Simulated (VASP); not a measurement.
Level of theory: HSE06 screened hybrid, VASP's PBE PAW potentials (set 64) (plane waves; VASP).

VASP ran on this input.

### POSCAR
```
Al35TiN35
1
    4.6932676572    -8.1289780179     0.0000000000
    4.6932676572     8.1289780179     0.0000000000
    0.0000000000     0.0000000000    10.0192026156
Al N Ti
35 35 1
Direct
  0.2231711150   0.1108855079   0.2491140477
  0.1098192336   0.2201038170   0.9978151311
  0.2236536045   0.1101097191   0.7522227190
  0.1080837243   0.2075687593   0.5068261122
  0.2258098598   0.4463384886   0.2271646846
  0.1099779640   0.5565141093   0.9976786455
  0.2216543000   0.4441415268   0.7508412467
  0.1080168897   0.5673617700   0.5066740758
  0.2233032097   0.7790906804   0.2490671007
  0.1104002317   0.8885183662   0.0006764438
  0.2236728400   0.7802952304   0.7521379268
  0.1092186353   0.8880577825   0.5013143293
  0.5558742793   0.1114381972   0.2501210831
  0.4448203350   0.2220337836   0.9995416187
  0.5558377108   0.1113502067   0.7503491924
  0.4453074448   0.2204051639   0.5007782389
  0.5575780422   0.4424222803   0.2480417371
  0.4476937943   0.5572626445   0.9959087703
  0.5555295331   0.4443009558   0.7492711068
  0.5575137475   0.7820512530   0.2480963494
  0.4449298051   0.8896191463   0.9994862272
  0.5554733994   0.7778974233   0.7491575109
  0.4453094476   0.8918020461   0.5007979011
  0.8891977723   0.1117763712   0.2499106641
  0.7770624696   0.2218643463   0.0006640294
  0.8859940358   0.1095261658   0.7515175944
  0.7794562934   0.2231280793   0.5009678566
  0.8892976008   0.4441850182   0.2497941748
  0.7781776489   0.5559472278   0.0000879817
  0.8861866732   0.4432746373   0.7514988984
  0.7772016516   0.5560518115   0.5004676335
  0.8891053759   0.7779041001   0.2498146591
  0.7780441770   0.8888433711   0.0001198263
  0.8884033724   0.7775376639   0.7506494747
  0.7772798260   0.8879626838   0.5005329309
  0.2230390797   0.1084306748   0.4408754660
  0.1114686520   0.2221601570   0.1911238292
  0.2222082532   0.1106706261   0.9422472213
  0.1101158897   0.2205476179   0.6946718347
  0.1115173258   0.5561448697   0.1910403156
  0.2219966670   0.4442950306   0.9444763794
  0.1102630615   0.5563758565   0.6945537358
  0.2230577213   0.7815032910   0.4408124216
  0.1109081431   0.8887864813   0.1915916182
  0.2223545679   0.7783762225   0.9421719604
  0.1108338883   0.8887822455   0.6920123207
  0.5581373328   0.1124783860   0.4417078696
  0.4442236889   0.2215524740   0.1903998385
  0.5557018913   0.1112776404   0.9412393317
  0.4442289831   0.2218340708   0.6916853073
  0.5577570541   0.4391965604   0.4384272456
  0.4498987169   0.5584323044   0.1905928536
  0.5563831524   0.4441449529   0.9408142237
  0.4418085923   0.5542269789   0.6939208151
  0.5578123311   0.7854130036   0.4384986582
  0.4443426704   0.8896719824   0.1903907502
  0.5563441824   0.7789820037   0.9406752257
  0.4442417689   0.8892286800   0.6916406063
  0.8929030572   0.1140110466   0.4417678423
  0.7782776306   0.2225250584   0.1922663510
  0.8881858734   0.1108655964   0.9419621917
  0.7781066486   0.2224634783   0.6916470305
  0.8928596899   0.4456419460   0.4416446612
  0.7793720569   0.5558575577   0.1914208866
  0.8882696672   0.4440093395   0.9419030792
  0.7776377609   0.5555495226   0.6910668625
  0.8883638508   0.7776151669   0.4415107430
  0.7792418554   0.8901581969   0.1914624207
  0.8887014695   0.7777032143   0.9415456798
  0.7776168510   0.8887238108   0.6910222304
  0.4221699311   0.5445466208   0.4880702697
```

**INCAR**
```
SYSTEM = Al35TiN35
PREC = Normal
ENCUT = 400
EDIFF = 1E-5
NELM = 50
ALGO = Normal
LREAL = Auto
LASPH = .TRUE.
ISMEAR = 0
SIGMA = 0.05
GGA = PE
LMAXMIX = 4
LWAVE = .FALSE.
LCHARG = .FALSE.
NELMIN = 4
ISYM = 0
NELECT = 283.0
ISPIN = 2
NUPDOWN = 3
MAGMOM = 71*0.0423
LORBIT = 10
HFSCREEN = 0.2
AEXX = 0.25
LHFCALC = .TRUE.
PRECFOCK = Fast
ISIF = 0
```

File KPOINTS:
```
Regular mesh
0
G
 1 1 1
0 0 0
```

POTCAR, in this order: Al N Ti (PBE.64 set). Program: vasp_gam. Read from the step before: WAVECAR.

The run wrote:

File OSZICAR:
```
       N       E                     dE             d eps       ncg     rms          rms(c)
DAV:   1    -0.622700579988E+03   -0.62270E+03   -0.17773E+01   952   0.941E+00    0.490E+01
DAV:   2    -0.622774976643E+03   -0.74397E-01   -0.54251E-01   920   0.212E+00    0.334E+01
DAV:   3    -0.622773809642E+03    0.11670E-02   -0.52014E-02   928   0.567E-01    0.207E+01
DAV:   4    -0.622757891096E+03    0.15919E-01   -0.25159E-02   968   0.597E-01    0.125E+01
DAV:   5    -0.622757678193E+03    0.21290E-03   -0.88118E-03   848   0.218E-01    0.741E+00
DAV:   6    -0.622756402879E+03    0.12753E-02   -0.22764E-03   944   0.185E-01    0.436E+00
DAV:   7    -0.622756180460E+03    0.22242E-03   -0.60279E-04   992   0.768E-02    0.252E+00
DAV:   8    -0.622756077124E+03    0.10334E-03   -0.33729E-04   960   0.490E-02    0.146E+00
DAV:   9    -0.622756059205E+03    0.17919E-04   -0.35317E-05   704   0.203E-02    0.853E-01
DAV:  10    -0.622756053315E+03    0.58900E-05   -0.38180E-05   724   0.196E-02
   1 F= -.62275605E+03 E0= -.62275605E+03  d E =-.135422E-11  mag=     3.0000
```

### OUTCAR
```
------------------------ aborting loop because EDIFF is reached ----------------------------------------
  volume of cell :      764.49
      direct lattice vectors                 reciprocal lattice vectors
     4.693267657 -8.128978018  0.000000000     0.106535582 -0.061508347  0.000000000
     4.693267657  8.128978018  0.000000000     0.106535582  0.061508347  0.000000000
     0.000000000  0.000000000 10.019202616     0.000000000  0.000000000  0.099808342
  FREE ENERGIE OF THE ION-ELECTRON SYSTEM (eV)
  ---------------------------------------------------
  free  energy   TOTEN  =      -622.7560533148 eV

  energy  without entropy=     -622.7560533148  energy(sigma->0) =     -622.75605331

  exchange ACFDT corr.  =         0.00000000  see jH, gK, PRB 81, 115126

 total charge

# of ion       s       p       d       tot
------------------------------------------
    1        0.409   0.443   0.000   0.852
    2        0.411   0.446   0.000   0.857
    3        0.411   0.447   0.000   0.859
    4        0.436   0.426   0.000   0.862
    5        0.431   0.434   0.000   0.864
    6        0.411   0.446   0.000   0.857
    7        0.406   0.442   0.000   0.848
    8        0.436   0.426   0.000   0.862
    9        0.409   0.443   0.000   0.852
   10        0.410   0.447   0.000   0.857
   11        0.411   0.447   0.000   0.859
   12        0.415   0.452   0.000   0.866
   13        0.409   0.444   0.000   0.853
   14        0.410   0.447   0.000   0.857
   15        0.410   0.446   0.000   0.856
   16        0.412   0.449   0.000   0.860
   17        0.410   0.447   0.000   0.857
   18        0.410   0.443   0.000   0.853
   19        0.408   0.443   0.000   0.852
   20        0.410   0.447   0.000   0.857
   21        0.410   0.447   0.000   0.857
   22        0.408   0.443   0.000   0.851
   23        0.412   0.449   0.000   0.860
   24        0.409   0.444   0.000   0.853
   25        0.410   0.445   0.000   0.854
   26        0.411   0.447   0.000   0.858
   27        0.409   0.442   0.000   0.851
   28        0.409   0.444   0.000   0.853
   29        0.410   0.446   0.000   0.857
   30        0.411   0.447   0.000   0.858
   31        0.410   0.441   0.000   0.851
   32        0.409   0.445   0.000   0.854
   33        0.410   0.446   0.000   0.856
   34        0.410   0.444   0.000   0.854
   35        0.410   0.442   0.000   0.852
   36        1.235   2.589   0.000   3.824
   37        1.232   2.588   0.000   3.820
   38        1.229   2.599   0.000   3.827
   39        1.233   2.583   0.000   3.816
   40        1.232   2.588   0.000   3.820
   41        1.228   2.585   0.000   3.813
   42        1.233   2.583   0.000   3.816
   43        1.235   2.589   0.000   3.824
   44        1.228   2.596   0.000   3.824
   45        1.229   2.599   0.000   3.827
   46        1.228   2.594   0.000   3.822
   47        1.230   2.594   0.000   3.824
   48        1.228   2.599   0.000   3.827
   49        1.228   2.597   0.000   3.825
   50        1.228   2.595   0.000   3.823
   51        1.241   2.561   0.000   3.802
   52        1.234   2.578   0.000   3.812
   53        1.228   2.595   0.000   3.823
   54        1.235   2.560   0.000   3.795
   55        1.241   2.561   0.000   3.802
   56        1.228   2.599   0.000   3.827
   57        1.228   2.595   0.000   3.823
   58        1.228   2.595   0.000   3.823
   59        1.233   2.577   0.000   3.809
   60        1.228   2.595   0.000   3.823
   61        1.229   2.598   0.000   3.826
   62        1.228   2.597   0.000   3.825
   63        1.233   2.576   0.000   3.809
   64        1.228   2.596   0.000   3.824
   65        1.229   2.598   0.000   3.826
   66        1.228   2.595   0.000   3.823
   67        1.228   2.594   0.000   3.822
   68        1.228   2.596   0.000   3.824
   69        1.228   2.595   0.000   3.823
   70        1.228   2.595   0.000   3.823
   71        0.481   0.691   2.546   3.718
--------------------------------------------------
tot         57.971 106.859   2.546 167.375

 magnetization (x)

# of ion       s       p       d       tot
------------------------------------------
    1       -0.000  -0.000   0.000  -0.001
    2        0.001   0.001   0.000   0.002
    3        0.000   0.000   0.000   0.001
    4        0.014   0.038   0.000   0.051
    5        0.004   0.023   0.000   0.027
    6        0.001   0.001   0.000   0.002
    7        0.000  -0.000   0.000   0.000
    8        0.013   0.038   0.000   0.051
    9       -0.000  -0.000   0.000  -0.001
   10        0.000   0.000   0.000   0.000
   11        0.001   0.000   0.000   0.001
   12        0.003   0.005   0.000   0.008
   13        0.000  -0.000   0.000   0.000
   14        0.000   0.000   0.000   0.000
...
```
(Selected blocks of OUTCAR.)

### OUTCAR
```
 val. band max:        7.2806965206   @ k =   0.0000   0.0000   0.0000

 cond. band min:       7.3283226392   @ k =   0.0000   0.0000   0.0000


 Fermi energy:         7.5392736491

 spin component 1

 k-point     1 :       0.0000    0.0000    0.0000
  band No.  band energies     occupation
      1     -11.6083      1.00000
      2     -10.7594      1.00000
      3     -10.6857      1.00000
      4     -10.4886      1.00000
      5     -10.3766      1.00000
      6     -10.3355      1.00000
      7     -10.2715      1.00000
      8     -10.2596      1.00000
      9     -10.2098      1.00000
     10      -9.8534      1.00000
     11      -9.8038      1.00000
     12      -9.7702      1.00000
     13      -9.7527      1.00000
     14      -9.6469      1.00000
     15      -9.6214      1.00000
     16      -9.6087      1.00000
     17      -9.5838      1.00000
     18      -9.5801      1.00000
     19      -9.5711      1.00000
     20      -9.5305      1.00000
     21      -9.4532      1.00000
     22      -9.1907      1.00000
     23      -9.1500      1.00000
     24      -9.0823      1.00000
     25      -9.0639      1.00000
     26      -8.9996      1.00000
     27      -8.9537      1.00000
     28      -8.9512      1.00000
     29      -8.9377      1.00000
     30      -8.9037      1.00000
     31      -8.8709      1.00000
     32      -8.8437      1.00000
     33      -8.7837      1.00000
     34      -8.7397      1.00000
     35      -8.7365      1.00000
     36      -1.4025      1.00000
     37      -0.9465      1.00000
     38      -0.3392      1.00000
     39      -0.2968      1.00000
     40      -0.2865      1.00000
     41      -0.2556      1.00000
     42      -0.2251      1.00000
     43      -0.2065      1.00000
     44      -0.2051      1.00000
     45      -0.1898      1.00000
     46      -0.1827      1.00000
     47      -0.1783      1.00000
     48      -0.1426      1.00000
     49      -0.1241      1.00000
...
```

The cell is charged, with a uniform compensating background. The supercell is sampled at Γ alone, which is coarse: total energies, pressure and levels can be off, energies of defects by several tenths of an eV.

The cell is a supercell with a defect, built from AlN (wurtzite): Ti_Al-vac_N, charge +1. NUPDOWN holds it in a high-spin state with three unpaired electrons, which needn't be the ground state: a state with one unpaired electron may lie lower. The energy and levels belong to this fixed spin. The cell's shape comes from a PBE relaxation.
